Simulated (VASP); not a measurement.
# V on the Fe site in Fe, part 3 of 4

Aim: the formation energy and local structure of V on the Fe site in Fe.

VASP 6.6.1, plane waves and PAW; the level of theory is named at each step.

So far. Step 2 (The host at zero pressure): The run ended after 4 ionic steps, 0.055 eV below its first step, once forces and stress met EDIFFG = -0.02. Step 3 (Relax the host again, on a new basis): The start already met the threshold, so nothing moved.

## Step 4: The perfect supercell (continued)

Level of this step: PBEsol, spin-polarised from a ferromagnetic start; plane waves and PAW (Fe) (VASP).

Parts of OUTCAR (step 4):

```text
  LATTYP: Found a simple cubic cell.
 ALAT       =     8.3471355888

The static configuration has the point symmetry O_h .

 Found      4 irreducible k-points:

   k-points           NKPTS =      4   k-points in BZ     NKDIM =      4   number of bands    NBANDS=    358

   dimension x,y,z NGX =    36 NGY =   36 NGZ =   36
   dimension x,y,z NGXF=    72 NGYF=   72 NGZF=   72

   ENCUT  =  300.0 eV  22.05 Ry    4.70 a.u.  11.79 11.79 11.79*2*pi/ulx,y,z

   NELECT =     432.0000    total number of electrons

 E-fermi :   6.2719

 spin component 1
 k-point     1 :       0.1250    0.1250    0.1250
  band No.  band energies     occupation
    ...
    267       6.0153      1.03498
    268       6.0153      1.03498
    269       6.0439      1.03422
    270       6.0439      1.03422
    271       6.0439      1.03422
    272       6.2819      0.45779
    273       6.3905      0.08303
    274       6.3905      0.08303
    275       6.3905      0.08303
    276       6.4326      0.00901
    ...

 k-point     2 :       0.3750    0.1250    0.1250
  band No.  band energies     occupation
    ...
    265       6.1787      0.85083
    266       6.2153      0.72930
    267       6.2207      0.70899
    268       6.2381      0.64096
    269       6.2381      0.64096
    270       6.2757      0.48383
    271       6.2854      0.44312
    272       6.2854      0.44311
    273       6.3106      0.33965
    274       6.3539      0.18317
    ...

 k-point     3 :       0.3750    0.3750    0.1250
  band No.  band energies     occupation
    ...
    274       6.2238      0.69698
    275       6.2586      0.55615
    276       6.2586      0.55615
    277       6.2654      0.52742
    278       6.2654      0.52742
    279       6.3586      0.16868
    280       6.3586      0.16868
    281       6.4170      0.03149
    282       6.4364      0.00443
    283       6.4364      0.00443
    ...

 k-point     4 :       0.3750    0.3750    0.3750
  band No.  band energies     occupation
    ...
    269       5.9223      1.01652
    270       5.9223      1.01652
    271       6.2188      0.71628
    272       6.2188      0.71627
    273       6.2781      0.47393
    274       6.2781      0.47393
    275       6.2781      0.47393
    276       6.2932      0.41054
    277       6.2932      0.41054
    278       6.2932      0.41054
    ...

  Total        3.3978494      3.3978494      3.3978494      0.0000000     -0.0000000     -0.0000000
  in kB        9.3605702      9.3605702      9.3605702      0.0000000     -0.0000000     -0.0000000
  external PRESSURE =       9.3605702 kB  Pullay stress =       0.0000000 kB

  energy-cutoff  :      300.00
  volume of cell :      581.58
      direct lattice vectors                 reciprocal lattice vectors
     8.347135589  0.000000000  0.000000000     0.119801576  0.000000000  0.000000000
     0.000000000  8.347135589  0.000000000     0.000000000  0.119801576  0.000000000
     0.000000000  0.000000000  8.347135589     0.000000000  0.000000000  0.119801576

 POSITION                                       TOTAL-FORCE (eV/Angst)
 -----------------------------------------------------------------------------------
      0.00000      0.00000      0.00000        -0.000000     -0.000000      0.000000
      2.78238      0.00000      0.00000        -0.000000     -0.000000      0.000000
      5.56476      0.00000      0.00000        -0.000000     -0.000000      0.000000
      0.00000      2.78238      0.00000        -0.000000     -0.000000      0.000000
      0.00000      0.00000      2.78238        -0.000000     -0.000000      0.000000
      1.39119      1.39119      1.39119        -0.000000     -0.000000      0.000000
      2.78238      2.78238      0.00000        -0.000000      0.000000      0.000000
      2.78238      0.00000      2.78238        -0.000000     -0.000000      0.000000
      4.17357      1.39119      1.39119        -0.000000     -0.000000      0.000000
      5.56476      2.78238      0.00000        -0.000000     -0.000000      0.000000
      5.56476      0.00000      2.78238        -0.000000     -0.000000      0.000000
      6.95595      1.39119      1.39119         0.000000     -0.000000      0.000000
      0.00000      5.56476      0.00000        -0.000000     -0.000000      0.000000
      0.00000      2.78238      2.78238        -0.000000     -0.000000     -0.000000
      1.39119      4.17357      1.39119        -0.000000     -0.000000      0.000000
      2.78238      5.56476      0.00000         0.000000     -0.000000      0.000000
      0.00000      0.00000      5.56476        -0.000000     -0.000000      0.000000
      1.39119      1.39119      4.17357        -0.000000     -0.000000      0.000000
      2.78238      2.78238      2.78238         0.000000     -0.000000     -0.000000
      4.17357      4.17357      1.39119        -0.000000     -0.000000      0.000000
      5.56476      5.56476      0.00000        -0.000000     -0.000000      0.000000
      2.78238      0.00000      5.56476        -0.000000     -0.000000      0.000000
      4.17357      1.39119      4.17357        -0.000000     -0.000000      0.000000
      5.56476      2.78238      2.78238        -0.000000      0.000000     -0.000000
      6.95595      4.17357      1.39119         0.000000     -0.000000      0.000000
      5.56476      0.00000      5.56476        -0.000000     -0.000000      0.000000
      6.95595      1.39119      4.17357         0.000000     -0.000000      0.000000
      0.00000      5.56476      2.78238        -0.000000     -0.000000     -0.000000
      1.39119      6.95595      1.39119        -0.000000      0.000000      0.000000
      0.00000      2.78238      5.56476        -0.000000     -0.000000      0.000000
      1.39119      4.17357      4.17357        -0.000000     -0.000000      0.000000
      2.78238      5.56476      2.78238        -0.000000     -0.000000     -0.000000
      4.17357      6.95595      1.39119        -0.000000      0.000000      0.000000
      1.39119      1.39119      6.95595        -0.000000     -0.000000     -0.000000
      2.78238      2.78238      5.56476        -0.000000     -0.000000      0.000000
      4.17357      4.17357      4.17357        -0.000000     -0.000000      0.000000
      5.56476      5.56476      2.78238        -0.000000     -0.000000      0.000000
      6.95595      6.95595      1.39119        -0.000000      0.000000      0.000000
[...]
-----------------------------------------------------------------------------------
    total drift:                                0.000000      0.000000     -0.000000

  FREE ENERGIE OF THE ION-ELECTRON SYSTEM (eV)
  ---------------------------------------------------
  free  energy   TOTEN  =      -482.1182225909 eV

  energy  without entropy=     -482.1614404855  energy(sigma->0) =     -482.13262856

 total charge
# of ion       s       p       d       tot
------------------------------------------
    1        0.514   0.597   6.272   7.383
    2        0.514   0.597   6.272   7.383
    3        0.514   0.597   6.272   7.383
    4        0.514   0.597   6.272   7.383
    5        0.514   0.597   6.272   7.383
    6        0.514   0.597   6.272   7.383
    7        0.514   0.597   6.272   7.383
    8        0.514   0.597   6.272   7.383
    9        0.514   0.597   6.272   7.383
   10        0.514   0.597   6.272   7.383
   11        0.514   0.597   6.272   7.383
   12        0.514   0.597   6.272   7.383
   13        0.514   0.597   6.272   7.383
   14        0.514   0.597   6.272   7.383
   15        0.514   0.597   6.272   7.383
   16        0.514   0.597   6.272   7.383
   17        0.514   0.597   6.272   7.383
   18        0.514   0.597   6.272   7.383
   19        0.514   0.597   6.272   7.383
   20        0.514   0.597   6.272   7.383
   21        0.514   0.597   6.272   7.383
   22        0.514   0.597   6.272   7.383
   23        0.514   0.597   6.272   7.383
   24        0.514   0.597   6.272   7.383
   25        0.514   0.597   6.272   7.383
   26        0.514   0.597   6.272   7.383
   27        0.514   0.597   6.272   7.383
   28        0.514   0.597   6.272   7.383
   29        0.514   0.597   6.272   7.383
   30        0.514   0.597   6.272   7.383
   31        0.514   0.597   6.272   7.383
   32        0.514   0.597   6.272   7.383
   33        0.514   0.597   6.272   7.383
   34        0.514   0.597   6.272   7.383
   35        0.514   0.597   6.272   7.383
   36        0.514   0.597   6.272   7.383
   37        0.514   0.597   6.272   7.383
[...]
--------------------------------------------------
tot         27.776  32.220 338.669 398.664

 magnetization (x)
# of ion       s       p       d       tot
------------------------------------------
    1       -0.012  -0.049   2.155   2.094
    2       -0.012  -0.049   2.155   2.094
    3       -0.012  -0.049   2.155   2.094
    4       -0.012  -0.049   2.155   2.094
    5       -0.012  -0.049   2.155   2.094
    6       -0.012  -0.049   2.155   2.094
    7       -0.012  -0.049   2.155   2.094
    8       -0.012  -0.049   2.155   2.094
    9       -0.012  -0.049   2.155   2.094
   10       -0.012  -0.049   2.155   2.094
   11       -0.012  -0.049   2.155   2.094
   12       -0.012  -0.049   2.155   2.094
   13       -0.012  -0.049   2.155   2.094
   14       -0.012  -0.049   2.155   2.094
   15       -0.012  -0.049   2.155   2.094
   16       -0.012  -0.049   2.155   2.094
   17       -0.012  -0.049   2.155   2.094
   18       -0.012  -0.049   2.155   2.094
   19       -0.012  -0.049   2.155   2.094
   20       -0.012  -0.049   2.155   2.094
   21       -0.012  -0.049   2.155   2.094
   22       -0.012  -0.049   2.155   2.094
   23       -0.012  -0.049   2.155   2.094
   24       -0.012  -0.049   2.155   2.094
   25       -0.012  -0.049   2.155   2.094
   26       -0.012  -0.049   2.155   2.094
   27       -0.012  -0.049   2.155   2.094
   28       -0.012  -0.049   2.155   2.094
   29       -0.012  -0.049   2.155   2.094
   30       -0.012  -0.049   2.155   2.094
   31       -0.012  -0.049   2.155   2.094
   32       -0.012  -0.049   2.155   2.094
   33       -0.012  -0.049   2.155   2.094
   34       -0.012  -0.049   2.155   2.094
   35       -0.012  -0.049   2.155   2.094
   36       -0.012  -0.049   2.155   2.094
   37       -0.012  -0.049   2.155   2.094
[...]
--------------------------------------------------
tot         -0.659  -2.627 116.372 113.085

[... 1 part as in an earlier step ...]

[... 7 further parts left out ...]
```

The magnetic state follows from one typed start and may not be the lowest.

This step gave:

```
electronic cycles                                 : 15
electrons                                         : 432
free energy (TOTEN)                               : -482.1182 eV
energy at zero smearing                           : -482.1326 eV
Fermi energy                                      : 6.272 eV
moment of the cell, from the last line of the log : 114.2 μB
```

Spin moment in the PAW sphere by element, in μB:

| element | atoms | mean | spread (r.m.s.) | least | largest |
| --- | --- | --- | --- | --- | --- |
| Fe | 54 | 2.09 | 0.00 | 2.09 | 2.09 |

The atoms farthest from the mean of their element:

| atom | x, y, z (Å) | spin moment in the PAW sphere (μB) |
| --- | --- | --- |
| Fe1 | 0.00, 0.00, 0.00 | 2.09 |
| Fe2 | 2.78, 0.00, 0.00 | 2.09 |
| Fe3 | 5.56, 0.00, 0.00 | 2.09 |
| Fe4 | 0.00, 2.78, 0.00 | 2.09 |
| Fe5 | 0.00, 0.00, 2.78 | 2.09 |
| Fe6 | 1.39, 1.39, 1.39 | 2.09 |
| Fe7 | 2.78, 2.78, 0.00 | 2.09 |
| Fe8 | 2.78, 0.00, 2.78 | 2.09 |

The total moment is the log's last value; OUTCAR's line is one cycle older.

The host is treated as a metal, as its relaxation found a gap under 0.3 eV or none, and only the neutral defect is run.

## Step 5: Reference V

This step: PBEsol, no spin polarisation; plane waves and PAW (V) (VASP 6.6.1).

System of this step: V. Symmetry: Im-3m, No. 229, cubic system. Conventional cell: a = 3.020 Å, b = 3.020 Å, c = 3.020 Å, α = 90.00°, β = 90.00°, γ = 90.00°. Nearest to V lie 8 V at 2.62 Å.

The reference for V is its crystal, relaxed at the cutoff of the large cell.

Input file INCAR:

```
SYSTEM = V
PREC = Normal
ENCUT = 300
EDIFF = 1E-05
NELM = 120
ISMEAR = 1
SIGMA = 0.1
LREAL = Auto
ALGO = Fast
GGA = PS
NBANDS = 8
LASPH = .TRUE.
LORBIT = 11
LWAVE = .FALSE.
LCHARG = .FALSE.
KPAR = 8
IBRION = 2
NSW = 25
ISIF = 3
EDIFFG = -0.02
POTIM = 0.4
```

Input file POSCAR:

```
V
1.0
   -1.5100000000      1.5100000000      1.5100000000
    1.5100000000     -1.5100000000      1.5100000000
    1.5100000000      1.5100000000     -1.5100000000
V
1
Direct
    0.0000000000      0.0000000000      0.0000000000
```

Input file KPOINTS:

```
Automatic mesh
0
Gamma
12 12 12
0 0 0
```

PAW data sets: V (PBE family, release 64).

Run with:

```console
> mpirun -np 8 vasp_std
```

What it wrote:

```text
[banner, memory and clock lines left out]
running    8 mpi-ranks, on    1 nodes
 distrk:  each k-point on    1 cores,    8 groups
 distr:  one band on    1 cores,    1 groups

 POSCAR found type information on POSCAR V
 POSCAR found :  1 types and       1 ions
 [... a notice as in an earlier step ...]

|                                                                             |
|               ----> ADVICE to this user running VASP <----                  |
|                                                                             |
|     You have a (more or less) 'small supercell' and for smaller cells       |
|     it is recommended to use the reciprocal-space projection scheme!        |
|     The real-space optimization is not efficient for small cells and it     |
|     is also less accurate ...                                               |
|     Therefore, set LREAL=.FALSE. in the INCAR file.                         |
|                                                                             |

 [... a notice as in an earlier step ...]

 LDA part: xc-table for (Slater+PW92), standard interpolation
 POSCAR, INCAR and KPOINTS ok, starting setup
 FFT: planning ... GRIDC
 FFT: planning ... GRID_SOFT
 FFT: planning ... GRID
 WAVECAR not read
 entering main loop
       N       E                     dE             d eps       ncg     rms          rms(c)
DAV:   1    -0.361775006129E+01   -0.36178E+01   -0.16215E+03  1176   0.402E+02
DAV:   2    -0.111251403409E+02   -0.75074E+01   -0.71009E+01  1184   0.534E+01
DAV:   3    -0.111658293925E+02   -0.40689E-01   -0.40635E-01  1464   0.558E+00
DAV:   4    -0.111660535430E+02   -0.22415E-03   -0.22415E-03  1352   0.351E-01
DAV:   5    -0.111660554093E+02   -0.18664E-05   -0.18658E-05  1480   0.239E-02    0.123E+01
RMM:   6    -0.959851268331E+01    0.15675E+01   -0.17499E+00  1152   0.187E+01    0.195E+00
RMM:   7    -0.956462318678E+01    0.33889E-01   -0.19815E-01  1153   0.339E+00    0.129E+00
RMM:   8    -0.955312956636E+01    0.11494E-01   -0.35853E-02  1153   0.201E+00    0.104E-01
RMM:   9    -0.955374958844E+01   -0.62002E-03   -0.59911E-03  1161   0.533E-01    0.112E-01
RMM:  10    -0.955674327917E+01   -0.29937E-02   -0.93609E-03  1152   0.142E+00    0.489E-01
RMM:  11    -0.955371042412E+01    0.30329E-02   -0.26331E-03  1152   0.718E-01    0.678E-02
RMM:  12    -0.955368150895E+01    0.28915E-04   -0.22338E-04  1149   0.149E-01    0.184E-02
RMM:  13    -0.955368907278E+01   -0.75638E-05   -0.47287E-05   929   0.743E-02
   1 F= -.95536891E+01 E0= -.95529174E+01  d E =-.955369E+01
 curvature:   0.00 expect dE= 0.000E+00 dE for cont linesearch  0.000E+00
 trial: gam= 0.00000 g(F)=  0.387E-63 g(S)=  0.163E+00 ort = 0.000E+00 (trialstep = 0.100E+01)
 search vector abs. value=  0.163E+00
 bond charge predicted
       N       E                     dE             d eps       ncg     rms          rms(c)
DAV:   1    -0.972807638649E+01   -0.17439E+00   -0.10220E+01  1152   0.480E+01    0.522E+00
RMM:   2    -0.958227188959E+01    0.14580E+00   -0.10372E-01  1152   0.454E+00    0.103E+00
RMM:   3    -0.957328447202E+01    0.89874E-02   -0.14049E-02  1158   0.102E+00    0.326E-01
RMM:   4    -0.957182571189E+01    0.14588E-02   -0.58788E-03  1152   0.111E+00    0.179E-01
RMM:   5    -0.957197909233E+01   -0.15338E-03   -0.14230E-03  1162   0.311E-01    0.548E-02
RMM:   6    -0.957196181483E+01    0.17277E-04   -0.35173E-04  1153   0.271E-01    0.392E-02
RMM:   7    -0.957196588727E+01   -0.40724E-05   -0.94162E-05  1090   0.837E-02
   2 F= -.95719659E+01 E0= -.95719545E+01  d E =-.182768E-01
 trial-energy change:   -0.018277  1 .order   -0.011096   -0.162979    0.140787
 step:   0.5713(harm=  0.5365)  dis= 0.00000  next Energy=    -9.601580 (dE=-0.479E-01)
 bond charge predicted
       N       E                     dE             d eps       ncg     rms          rms(c)
DAV:   1    -0.962859794809E+01   -0.56636E-01   -0.19706E+00  1152   0.224E+01    0.217E+00
RMM:   2    -0.960288959522E+01    0.25708E-01   -0.21025E-02  1152   0.202E+00    0.550E-01
RMM:   3    -0.960154505829E+01    0.13445E-02   -0.32280E-03  1162   0.474E-01    0.262E-01
RMM:   4    -0.960123171143E+01    0.31335E-03   -0.10337E-03  1150   0.463E-01    0.286E-02
RMM:   5    -0.960121873684E+01    0.12975E-04   -0.15029E-04  1142   0.102E-01    0.186E-02
RMM:   6    -0.960119540031E+01    0.23337E-04   -0.14348E-05   754   0.478E-02    0.149E-02
RMM:   7    -0.960119207851E+01    0.33218E-05   -0.54106E-06   669   0.306E-02
   3 F= -.96011921E+01 E0= -.96002449E+01  d E =-.475030E-01
 curvature:  -0.27 expect dE=-0.567E-06 dE for cont linesearch -0.567E-06
 trial: gam=-0.00360 g(F)=  0.909E-64 g(S)=  0.213E-05 ort = 0.589E-03 (trialstep = 0.914E+00)
 search vector abs. value=  0.128E-09
 reached required accuracy - stopping structural energy minimisation
```

Wall time 5.2 s (8 MPI ranks of AMD EPYC 7R43, shared host); peak memory 0.6 GiB.

From OUTCAR (step 5):

```text
   k-points           NKPTS =     72   k-points in BZ     NKDIM =     72   number of bands    NBANDS=      8

   ENCUT  =  300.0 eV  22.05 Ry    4.70 a.u.   3.69  3.69  3.69*2*pi/ulx,y,z

   NELECT =       5.0000    total number of electrons

 E-fermi :   6.5393

 k-point     1 :       0.0000    0.0000    0.0000
  band No.  band energies     occupation
      1      -0.1350      2.00000
      2       6.9669     -0.00000
      3       6.9669     -0.00000
      4       6.9669     -0.00000
      5       9.1064      0.00000
      6       9.1064      0.00000
    ...

  Total       -0.0042857     -0.0042857     -0.0042857     -0.0000000     -0.0000000      0.0000000
  in kB       -0.5398560     -0.5398560     -0.5398560     -0.0000000     -0.0000000      0.0000000
  external PRESSURE =      -0.5398560 kB  Pullay stress =       0.0000000 kB

 POSITION                                       TOTAL-FORCE (eV/Angst)
 -----------------------------------------------------------------------------------
      0.00000     -0.00000      0.00000        -0.000000     -0.000000      0.000000
 -----------------------------------------------------------------------------------
    total drift:                               -0.000000      0.000000      0.000000

  FREE ENERGIE OF THE ION-ELECTRON SYSTEM (eV)
  ---------------------------------------------------
  free  energy   TOTEN  =        -9.6011920785 eV

  energy  without entropy=       -9.5983505989  energy(sigma->0) =       -9.60024492

[... 3 parts as in an earlier step ...]

[... 13 further parts left out ...]
```

CONTCAR:

```
V
   1.00000000000000
    -1.4705013968169480    1.4705013968169480    1.4705013968169480
     1.4705013968169480   -1.4705013968169480    1.4705013968169480
     1.4705013968169480    1.4705013968169480   -1.4705013968169480
  V
     1
Direct
     0.0000000000000000    0.0000000000000000    0.0000000000000000
```

This run has no spin polarisation, so a moment on V, if there is one, isn't seen. Its electron count is odd, so without a moment it is a metal by construction. The data set V keeps the semicore shell frozen, which is cheaper and a little less accurate.

The steps of the relaxation:

```csv
step,energy less that of the first step (eV),largest force (eV/Å),pressure (GPa),volume (Å³)
1,0.0000,0.0000,-13.80,13.77
2,-0.0183,0.0000,13.72,11.97
3,-0.0475,0.0000,-0.05,12.72
```

| conventional cell, symmetrised | before | after | change |
| --- | --- | --- | --- |
| a (Å) | 3.020 | 2.941 | -2.6 % |
| b (Å) | 3.020 | 2.941 | -2.6 % |
| c (Å) | 3.020 | 2.941 | -2.6 % |
| volume (Å³/atom) | 13.77 | 12.72 | -7.6 % |

The relaxed structure:

```xyz
1
Lattice="-1.4705 1.4705 1.4705 1.4705 -1.4705 1.4705 1.4705 1.4705 -1.4705" Properties=species:S:1:pos:R:3 pbc="T T T"
V     0.0000    0.0000    0.0000
```

Numbers from this step:

| Quantity | Value |
| --- | --- |
| electronic cycles | 27 |
| electrons | 5 |
| free energy (TOTEN) | -9.601 eV |
| energy at zero smearing | -9.600 eV |
| Fermi energy | 6.539 eV |

The run ended after 3 ionic steps, 0.048 eV below its first step, once forces and stress met EDIFFG = -0.02.

Energy at zero smearing: -9.60024 eV.

(Continued in part 4 of 4.)

[Lines on the potential files, build, host, timing and source positions are cut from VASP's logs without a mark.]

[Logs are printed without paths, hosts, clocks, repeated set-up lines and the standing remarks that a program may print on its own settings, such as how far it seeks lower states.]

[Hosts, paths, dates, database ids (printed as entryN), source tags and the programs' standing remarks are cut or masked in the printed files.]

[In band tables of VASP the shares of atoms and orbitals are scaled to a sum of 1 inside the atoms' spheres.]

[Runs that stopped without an error message from VASP are left out.]
